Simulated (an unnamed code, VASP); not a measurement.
## Cross-check of SiSe2 between VASP and the unnamed code

One calculation is typed for both programs; each brings its own data sets. How far apart do they land? The cell is taken from a series of runs on this material, whose earlier steps may have relaxed, scaled, displaced or heated it; both programs get it as it stands.

Method: plane waves, with VASP 6.6.1 beside it; PBE, in the unnamed code.

### 1. The structure

The cell holds 3 atoms: 1 Si and 2 Se. Cell: a = 3.436 Å, b = 3.462 Å, c = 30.460 Å, α = 90.0°, β = 90.0°, γ = 119.8°. Vacuum lies along c.

### 2. VASP: zone-centre phonons, PBE

Second derivatives magnify differences that forces hide, and they need a tight electronic threshold.

Lines of VASP's logs that name or quote its potential files are left out.

Contents of INCAR:

```
SYSTEM = SiSe2
PREC = Accurate
ENCUT = 500
EDIFF = 1E-08
NELM = 120
ISMEAR = 1
SIGMA = 0.2
LREAL = .FALSE.
ALGO = Normal
GGA = PE
NBANDS = 14
LORBIT = 11
LWAVE = .FALSE.
LCHARG = .FALSE.
ISIF = 2
IBRION = 8
LASPH = .TRUE.
GGA_COMPAT = .FALSE.
NELMDL = -8
KPAR = 2
```

Contents of POSCAR:

```
SiSe2
1.0
    3.4359137026      0.0000000000      0.0000000000
   -1.7179568513      3.0053444372      0.0000000000
    0.0000000000      0.0000000000     30.4600000000
Si Se
1 2
Direct
    0.3334295817      0.6668591633      0.3282994091
    0.6666185425      0.3332370850      0.3805415184
    0.6666185425      0.3332370850      0.2760572998
```

Contents of KPOINTS:

```
Automatic mesh
0
Gamma
15 15 1
0 0 0
```

The projector-augmented-wave data sets are Si and Se (PBE family, release 64).

The run is started by

```sh
$ mpirun -np 2 vasp_std
```

Numbers of over 12 decimals in the logs are rounded to 6 here.

The program printed:

```text
[banner, memory and clock lines left out]
running    2 mpi-ranks, on    1 nodes
 distrk:  each k-point on    1 cores,    2 groups
 distr:  one band on    1 cores,    1 groups

 POSCAR found type information on POSCAR SiSe
 POSCAR found :  2 types and       3 ions
 LDA part: xc-table for (Slater+PW92), standard interpolation
 POSCAR, INCAR and KPOINTS ok, starting setup
 FFT: planning ... GRIDC
 FFT: planning ... GRID_SOFT
 FFT: planning ... GRID
 WAVECAR not read
 entering main loop
       N       E                     dE             d eps       ncg     rms          rms(c)
DAV:   1     0.118133557411E+03    0.11813E+03   -0.44603E+03  1792   0.746E+02
DAV:   2     0.161363619867E+01   -0.11652E+03   -0.10841E+03  3114   0.131E+02
DAV:   3    -0.119881437972E+02   -0.13602E+02   -0.13287E+02  2428   0.584E+01
DAV:   4    -0.123575106331E+02   -0.36937E+00   -0.36584E+00  2432   0.114E+01
DAV:   5    -0.123641144376E+02   -0.66038E-02   -0.66008E-02  2384   0.155E+00
DAV:   6    -0.123643183657E+02   -0.20393E-03   -0.20391E-03  2440   0.288E-01
DAV:   7    -0.123643262183E+02   -0.78526E-05   -0.78523E-05  2462   0.510E-02
DAV:   8    -0.123643266086E+02   -0.39037E-06   -0.39008E-06  2618   0.107E-02    0.547E+00
DAV:   9    -0.122291707327E+02    0.13516E+00   -0.14174E-01  2176   0.209E+00    0.322E+00
DAV:  10    -0.122005856854E+02    0.28585E-01   -0.11975E-01  2302   0.196E+00    0.396E-01
DAV:  11    -0.122003663307E+02    0.21935E-03   -0.10258E-02  2242   0.611E-01    0.286E-01
DAV:  12    -0.122002968963E+02    0.69434E-04   -0.74003E-04  2560   0.177E-01    0.111E-01
DAV:  13    -0.122003254436E+02   -0.28547E-04   -0.18654E-04  2520   0.834E-02    0.371E-02
DAV:  14    -0.122003589184E+02   -0.33475E-04   -0.60965E-05  2344   0.454E-02    0.164E-02
[...]
DAV:  21    -0.122005272882E+02   -0.24328E-05   -0.39541E-08  2236   0.614E-04    0.291E-04
DAV:  22    -0.122005292949E+02   -0.20067E-05   -0.28265E-08  2188   0.566E-04    0.166E-04
DAV:  23    -0.122005297282E+02   -0.43330E-06   -0.70189E-09  2094   0.264E-04    0.144E-04
DAV:  24    -0.122005302873E+02   -0.55912E-06   -0.35612E-09  1916   0.220E-04    0.857E-05
DAV:  25    -0.122005304786E+02   -0.19127E-06    0.11258E-12  1754   0.109E-04    0.909E-05
DAV:  26    -0.122005306041E+02   -0.12552E-06    0.16433E-10  1718   0.904E-05    0.196E-05
DAV:  27    -0.122005306156E+02   -0.11493E-07    0.10358E-09  1814   0.377E-05    0.659E-06
DAV:  28    -0.122005306243E+02   -0.87002E-08    0.11261E-09  1472   0.214E-05
   1 F= -.12200531E+02 E0= -.12199825E+02  d E =-.211622E-02
 Linear response reoptimize wavefunctions to high precision
DAV:   1    -0.122005306267E+02   -0.24513E-08    0.11548E-09  1622   0.118E-05
DAV:   2    -0.122005306267E+02    0.40018E-10    0.11670E-09  1784   0.506E-06
DAV:   3    -0.122005306267E+02    0.27285E-11    0.11664E-09  1526   0.218E-06
 Linear response DOF=           6
 Linear response progress:
  Degree of freedom:   1/  6
       N       E                     dE             d eps       ncg     rms          rms(c)
RMM:   1    -0.159836669071E-01   -0.15984E-01    0.50907E-03  7460   0.798E-01
RMM:   2    -0.143404864497E-01    0.16432E-02   -0.10111E-03  5133   0.191E-01    0.688E-02
RMM:   3    -0.143105153037E-01    0.29971E-04   -0.37491E-05  5080   0.377E-02    0.406E-02
RMM:   4    -0.142935436602E-01    0.16972E-04   -0.20185E-05  5087   0.303E-02    0.433E-03
RMM:   5    -0.142745787842E-01    0.18965E-04   -0.80904E-07  5456   0.570E-03    0.168E-03
RMM:   6    -0.142654308083E-01    0.91480E-05   -0.14712E-07  5552   0.205E-03    0.555E-04
RMM:   7    -0.142661051268E-01   -0.67432E-06   -0.19734E-08  5506   0.725E-04    0.943E-05
RMM:   8    -0.142659926888E-01    0.11244E-06   -0.10296E-08  5776   0.135E-04    0.313E-05
RMM:   9    -0.142661184476E-01   -0.12576E-06   -0.25862E-09  5639   0.619E-05    0.620E-06
RMM:  10    -0.142660916703E-01    0.26777E-07    0.14614E-09  5858   0.123E-05    0.347E-06
RMM:  11    -0.142660929746E-01   -0.13042E-08   -0.22125E-09  5567   0.857E-06    0.689E-07
 first order change of Fermi-energy   0.44686E-04
 force on displaced ion       1 direction 1 :  -3.578  -0.001   0.000
 Linear response progress:
  Degree of freedom:   2/  6
       N       E                     dE             d eps       ncg     rms          rms(c)
RMM:   1    -0.161284628140E-01   -0.16128E-01    0.45165E-03  4200   0.798E-01
RMM:   2    -0.144217948458E-01    0.17067E-02   -0.10428E-03  2918   0.194E-01    0.690E-02
RMM:   3    -0.143925366580E-01    0.29258E-04   -0.38747E-05  2859   0.378E-02    0.406E-02
RMM:   4    -0.143757301307E-01    0.16807E-04   -0.20138E-05  2895   0.302E-02    0.439E-03
RMM:   5    -0.143566660304E-01    0.19064E-04   -0.84486E-07  3105   0.570E-03    0.171E-03
RMM:   6    -0.143472165541E-01    0.94495E-05   -0.14914E-07  3149   0.208E-03    0.557E-04
RMM:   7    -0.143478595046E-01   -0.64295E-06   -0.21092E-08  3118   0.721E-04    0.100E-04
RMM:   8    -0.143477838504E-01    0.75654E-07   -0.26172E-10  3267   0.140E-04    0.317E-05
RMM:   9    -0.143479128082E-01   -0.12896E-06    0.13318E-09  3186   0.614E-05    0.690E-06
RMM:  10    -0.143478840884E-01    0.28720E-07   -0.10925E-09  3281   0.133E-05    0.387E-06
RMM:  11    -0.143478841862E-01   -0.97829E-10   -0.33635E-10  3155   0.116E-05    0.148E-06
 first order change of Fermi-energy  -0.12340E-01
 force on displaced ion       1 direction 2 :   0.000  -3.369   0.000
 Linear response progress:
  Degree of freedom:   3/  6
       N       E                     dE             d eps       ncg     rms          rms(c)
RMM:   1    -0.340874450708E-01   -0.34087E-01    0.74652E-02  4613   0.104E+00
RMM:   2    -0.326046911840E-01    0.14828E-02   -0.21191E-03  2966   0.309E-01    0.120E-01
RMM:   3    -0.322031560849E-01    0.40154E-03   -0.44863E-04  3242   0.805E-02    0.795E-02
RMM:   4    -0.320178762224E-01    0.18528E-03   -0.10099E-04  3014   0.478E-02    0.428E-02
RMM:   5    -0.319322826947E-01    0.85594E-04   -0.48694E-05  3166   0.379E-02    0.890E-03
RMM:   6    -0.319505337367E-01   -0.18251E-04   -0.18368E-06  3171   0.783E-03    0.400E-03
RMM:   7    -0.319674982772E-01   -0.16965E-04   -0.19972E-07  3162   0.407E-03    0.539E-04
RMM:   8    -0.319671968359E-01    0.30144E-06    0.62477E-08  3253   0.104E-03    0.332E-04
RMM:   9    -0.319668560057E-01    0.34083E-06   -0.30283E-08  3308   0.745E-04    0.954E-05
RMM:  10    -0.319670660864E-01   -0.21008E-06   -0.50595E-08  3243   0.298E-04    0.635E-05
RMM:  11    -0.319670647724E-01    0.13140E-08   -0.30364E-08  3386   0.340E-04    0.363E-05
 first order change of Fermi-energy  -0.30282E-05
 force on displaced ion       1 direction 3 :   0.000  -0.000 -11.120
 Linear response progress:
  Degree of freedom:   4/  6
       N       E                     dE             d eps       ncg     rms          rms(c)
RMM:   1    -0.735739904769E-01   -0.73574E-01    0.50382E-02  7426   0.157E+00
RMM:   2    -0.737017858830E-01   -0.12780E-03   -0.24574E-03  5049   0.295E-01    0.981E-02
RMM:   3    -0.739687147181E-01   -0.26693E-03   -0.11955E-04  5216   0.622E-02    0.545E-02
RMM:   4    -0.744115981158E-01   -0.44288E-03   -0.64392E-05  5231   0.448E-02    0.708E-03
RMM:   5    -0.743946104189E-01    0.16988E-04   -0.28012E-06  5522   0.955E-03    0.241E-03
RMM:   6    -0.743943372827E-01    0.27314E-06   -0.64398E-08  5723   0.190E-03    0.112E-03
RMM:   7    -0.744024459148E-01   -0.81086E-05   -0.39548E-08  5312   0.928E-04    0.232E-04
RMM:   8    -0.744041010753E-01   -0.16552E-05    0.11149E-08  5782   0.294E-04    0.633E-05
RMM:   9    -0.744041813468E-01   -0.80271E-07    0.12465E-08  5779   0.810E-05    0.292E-05
RMM:  10    -0.744041072391E-01    0.74108E-07    0.68503E-09  5605   0.570E-05    0.953E-06
RMM:  11    -0.744042089365E-01   -0.10170E-06    0.51016E-09  5968   0.134E-05    0.409E-06
RMM:  12    -0.744042304287E-01   -0.21492E-07    0.49086E-09  5385   0.832E-06    0.527E-07
RMM:  13    -0.744042289829E-01    0.14458E-08    0.40384E-09  4642   0.180E-06    0.251E-07
 first order change of Fermi-energy  -0.79043E-04
 force on displaced ion       2 direction 1 :   0.823   0.001   0.001
 Linear response progress:
  Degree of freedom:   5/  6
       N       E                     dE             d eps       ncg     rms          rms(c)
RMM:   1    -0.740208389451E-01   -0.74021E-01    0.49355E-02  4195   0.157E+00
RMM:   2    -0.739961776884E-01    0.24661E-04   -0.24798E-03  2859   0.298E-01    0.988E-02
RMM:   3    -0.742620593320E-01   -0.26588E-03   -0.11949E-04  2949   0.626E-02    0.548E-02
RMM:   4    -0.747050788329E-01   -0.44302E-03   -0.66635E-05  2981   0.450E-02    0.724E-03
RMM:   5    -0.746929288826E-01    0.12150E-04   -0.22574E-06  3196   0.898E-03    0.336E-03
RMM:   6    -0.746882183415E-01    0.47105E-05   -0.50859E-07  3176   0.276E-03    0.136E-03
RMM:   7    -0.746946666220E-01   -0.64483E-05    0.50744E-09  3217   0.980E-04    0.352E-04
RMM:   8    -0.746985430656E-01   -0.38764E-05   -0.14010E-08  3069   0.435E-04    0.841E-05
RMM:   9    -0.746988949218E-01   -0.35186E-06    0.36657E-09  3291   0.155E-04    0.328E-05
RMM:  10    -0.746987952951E-01    0.99627E-07   -0.52170E-09  3302   0.506E-05    0.838E-06
RMM:  11    -0.746988792989E-01   -0.84004E-07   -0.14195E-08  3349   0.141E-05    0.402E-06
RMM:  12    -0.746988910366E-01   -0.11738E-07    0.11539E-08  3267   0.899E-06    0.126E-06
RMM:  13    -0.746988994971E-01   -0.84605E-08    0.65419E-09  3009   0.536E-06    0.908E-07
 first order change of Fermi-energy   0.62217E-02
 force on displaced ion       2 direction 2 :   0.000   0.932   0.050
 Linear response progress:
  Degree of freedom:   6/  6
       N       E                     dE             d eps       ncg     rms          rms(c)
RMM:   1    -0.125397951824E+00   -0.12540E+00    0.60642E-02  3974   0.159E+00
RMM:   2    -0.123189249061E+00    0.22087E-02   -0.32117E-03  2912   0.334E-01    0.111E-01
RMM:   3    -0.123006187467E+00    0.18306E-03   -0.23131E-04  3194   0.778E-02    0.607E-02
RMM:   4    -0.122949779341E+00    0.56408E-04   -0.72154E-05  3077   0.387E-02    0.348E-02
RMM:   5    -0.122960743515E+00   -0.10964E-04   -0.20227E-05  3219   0.240E-02    0.748E-03
RMM:   6    -0.122979526807E+00   -0.18783E-04   -0.68261E-07  3225   0.461E-03    0.225E-03
RMM:   7    -0.122985016453E+00   -0.54896E-05   -0.21494E-07  3218   0.226E-03    0.692E-04
RMM:   8    -0.122985920558E+00   -0.90411E-06   -0.56306E-08  3215   0.928E-04    0.360E-04
RMM:   9    -0.122989161970E+00   -0.32414E-05   -0.88720E-08  3285   0.969E-04    0.196E-04
RMM:  10    -0.122992745105E+00   -0.35831E-05   -0.99320E-08  3318   0.851E-04    0.903E-05
RMM:  11    -0.122993298836E+00   -0.55373E-06    0.37851E-08  3451   0.361E-04    0.559E-05
RMM:  12    -0.122993364478E+00   -0.65642E-07    0.69736E-08  3494   0.266E-04    0.269E-05
RMM:  13    -0.122993494118E+00   -0.12964E-06    0.44199E-08  3461   0.142E-04    0.138E-05
RMM:  14    -0.122993555885E+00   -0.61768E-07   -0.65594E-09  3509   0.920E-05    0.820E-06
RMM:  15    -0.122993576574E+00   -0.20689E-07   -0.75677E-08  3518   0.629E-05    0.408E-06
RMM:  16    -0.122993604366E+00   -0.27792E-07   -0.60195E-08  3447   0.258E-05    0.334E-06
RMM:  17    -0.122993612979E+00   -0.86132E-08   -0.30334E-08  3288   0.169E-05    0.132E-06
 first order change of Fermi-energy   0.10608E+00
 force on displaced ion       2 direction 3 :   0.000   0.045  -9.746
 Linear response finished
```

OUTCAR, selected parts (step 2):

```text
ion  position               nearest neighbor table
   1  0.333  0.667  0.328-   3 2.55   2 2.55   3 2.55   2 2.55   3 2.56   2 2.56
   2  0.667  0.333  0.381-   1 2.55   1 2.55   1 2.56
   3  0.667  0.333  0.276-   1 2.55   1 2.55   1 2.56

  LATTYP: Found a base centered orthorhombic cell.
 ALAT       =     3.4359137026
 B/A-ratio  =     1.7493713157
 C/A-ratio  =     8.8651819098

 Subroutine GETGRP returns: Found  4 space group operations
 (whereof  2 operations were pure point group operations)

The static configuration has the point symmetry C_1h.
 The point group associated with its full space group is C_2v.

 Found     64 irreducible k-points:

   k-points           NKPTS =     64   k-points in BZ     NKDIM =     64   number of bands    NBANDS=     14

   dimension x,y,z NGX =    28 NGY =   28 NGZ =  224
   dimension x,y,z NGXF=    56 NGYF=   56 NGZF=  448

   ENCUT  =  500.0 eV  36.75 Ry    6.06 a.u.   6.26  6.31 55.54*2*pi/ulx,y,z

   NELECT =      16.0000    total number of electrons

 k-points in reciprocal lattice and weights: Automatic mesh
   0.00000000  0.00000000  0.00000000       0.004
   0.06666667 -0.00000000  0.00000000       0.018
   0.13333333 -0.00000000  0.00000000       0.018
   0.20000000  0.00000000  0.00000000       0.018
   0.26666667 -0.00000000  0.00000000       0.018
   0.33333333  0.00000000  0.00000000       0.018
   0.40000000  0.00000000  0.00000000       0.018
   0.46666667  0.00000000  0.00000000       0.018
   0.00000000  0.06666667  0.00000000       0.009
[...]
0.00000000  0.46666667  0.00000000       0.009
   0.06666667  0.46666667  0.00000000       0.009

 average (electrostatic) potential at core
       1 -93.9093       2 -61.5320       3 -61.5320

  Total       -0.1281050     -0.5134793      0.0591989      0.0000000      0.0000000      0.0000000
  in kB       -0.6525447     -2.6155749      0.3015490      0.0000000      0.0000000      0.0000000
  external PRESSURE =      -0.9888569 kB  Pullay stress =       0.0000000 kB

  energy-cutoff  :      500.00
  volume of cell :      314.53
      direct lattice vectors                 reciprocal lattice vectors
     3.435913703  0.000000000  0.000000000     0.291043398  0.166370281  0.000000000
    -1.717956851  3.005344437  0.000000000     0.000000000  0.332740563  0.000000000
     0.000000000  0.000000000 30.460000000     0.000000000  0.000000000  0.032829941

 POSITION                                       TOTAL-FORCE (eV/Angst)
 -----------------------------------------------------------------------------------
      0.00000      2.00414     10.00000        -0.000000      0.000493      0.000000
      1.71796      1.00149     11.59129         0.000000     -0.000247      0.020089
      1.71796      1.00149      8.40871         0.000000     -0.000247     -0.020089
 -----------------------------------------------------------------------------------
    total drift:                               -0.000000      0.000082     -0.000002

 Eigenvectors and eigenvalues of the dynamical matrix
 ----------------------------------------------------

   1 f  =   10.675577 THz    67.076632 2PiTHz  356.098935 cm-1    44.150621 meV
             X         Y         Z           dx          dy          dz
      0.000000  2.004141 10.000000    -0.000000    0.000000    0.921440
      1.717957  1.001492 11.591295     0.000000    0.001119   -0.274723
      1.717957  1.001492  8.408705     0.000000   -0.001119   -0.274723

   2 f  =    6.569920 THz    41.280022 2PiTHz  219.148926 cm-1    27.170992 meV
             X         Y         Z           dx          dy          dz
      0.000000  2.004141 10.000000    -0.000000   -0.058103    0.000000
      1.717957  1.001492 11.591295     0.000000    0.017485   -0.705696
      1.717957  1.001492  8.408705     0.000000    0.017485    0.705696

   3 f  =    6.056749 THz    38.055679 2PiTHz  202.031416 cm-1    25.048692 meV
             X         Y         Z           dx          dy          dz
      0.000000  2.004141 10.000000    -0.921298    0.000000   -0.000000
      1.717957  1.001492 11.591295     0.274963   -0.000000    0.000000
      1.717957  1.001492  8.408705     0.274963   -0.000000   -0.000000

   4 f  =    5.873681 THz    36.905424 2PiTHz  195.924896 cm-1    24.291580 meV
             X         Y         Z           dx          dy          dz
      0.000000  2.004141 10.000000    -0.000000   -0.919485   -0.000000
      1.717957  1.001492 11.591295     0.000000    0.274373    0.044651
      1.717957  1.001492  8.408705     0.000000    0.274373   -0.044651

   5 f/i=    0.000142 THz     0.000892 2PiTHz    0.004738 cm-1     0.000587 meV
             X         Y         Z           dx          dy          dz
      0.000000  2.004141 10.000000    -0.000000   -0.000000    0.388517
      1.717957  1.001492 11.591295    -0.000000    0.000138    0.651557
      1.717957  1.001492  8.408705    -0.000000   -0.000138    0.651557

   6 f/i=    0.001851 THz     0.011628 2PiTHz    0.061733 cm-1     0.007654 meV
             X         Y         Z           dx          dy          dz
      0.000000  2.004141 10.000000     0.388857   -0.000000    0.000000
      1.717957  1.001492 11.591295     0.651456   -0.000000    0.000000
      1.717957  1.001492  8.408705     0.651456   -0.000000    0.000000

   7 f/i=    0.001964 THz     0.012340 2PiTHz    0.065509 cm-1     0.008122 meV
             X         Y         Z           dx          dy          dz
      0.000000  2.004141 10.000000    -0.000000   -0.388809   -0.000000
      1.717957  1.001492 11.591295    -0.000000   -0.651471   -0.000136
      1.717957  1.001492  8.408705    -0.000000   -0.651471    0.000136

   8 f/i=    3.262288 THz    20.497563 2PiTHz  108.818231 cm-1    13.491735 meV
             X         Y         Z           dx          dy          dz
      0.000000  2.004141 10.000000    -0.000000   -0.000000   -0.000000
      1.717957  1.001492 11.591295     0.707107   -0.000000   -0.000000
      1.717957  1.001492  8.408705    -0.707107    0.000000   -0.000000

   9 f/i=    3.315101 THz    20.829393 2PiTHz  110.579859 cm-1    13.710149 meV
             X         Y         Z           dx          dy          dz
      0.000000  2.004141 10.000000    -0.000000   -0.000000   -0.001535
      1.717957  1.001492 11.591295     0.000000    0.707106    0.000307
      1.717957  1.001492  8.408705    -0.000000   -0.707106    0.000307

 ELASTIC MODULI CONTR FROM IONIC RELAXATION (kBar)
 Direction    XX          YY          ZZ          XY          YZ          ZX
 --------------------------------------------------------------------------------
 XX          -4.1257     -3.9904    -37.6334      0.0000      0.0000     -0.0000
 YY          -3.9904     -4.0058    -37.9189     -0.0000      0.0000     -0.0000
 ZZ         -37.6334    -37.9189   -359.0666     -0.0000      0.0000     -0.0000
 XY           0.0000     -0.0000     -0.0000     -0.0342     -0.0000     -0.0000
 YZ           0.0000      0.0000      0.0000     -0.0000     -0.0017      0.0000
 ZX          -0.0000     -0.0000     -0.0000     -0.0000      0.0000      0.0000
 --------------------------------------------------------------------------------
```

(Part 1 of 2 ends here.)

[Lines on the potential files, build, host, timing and source positions are cut from VASP's logs without a mark.]

[Logs are printed without paths, hosts, clocks, repeated set-up lines and the standing remarks that a program may print on its own settings, such as how far it seeks lower states.]

[Hosts, paths, dates, database ids (printed as entryN), source tags and the programs' standing remarks are cut or masked in the printed files.]

[VASP runs that did not converge can be left out without a line of their own.]
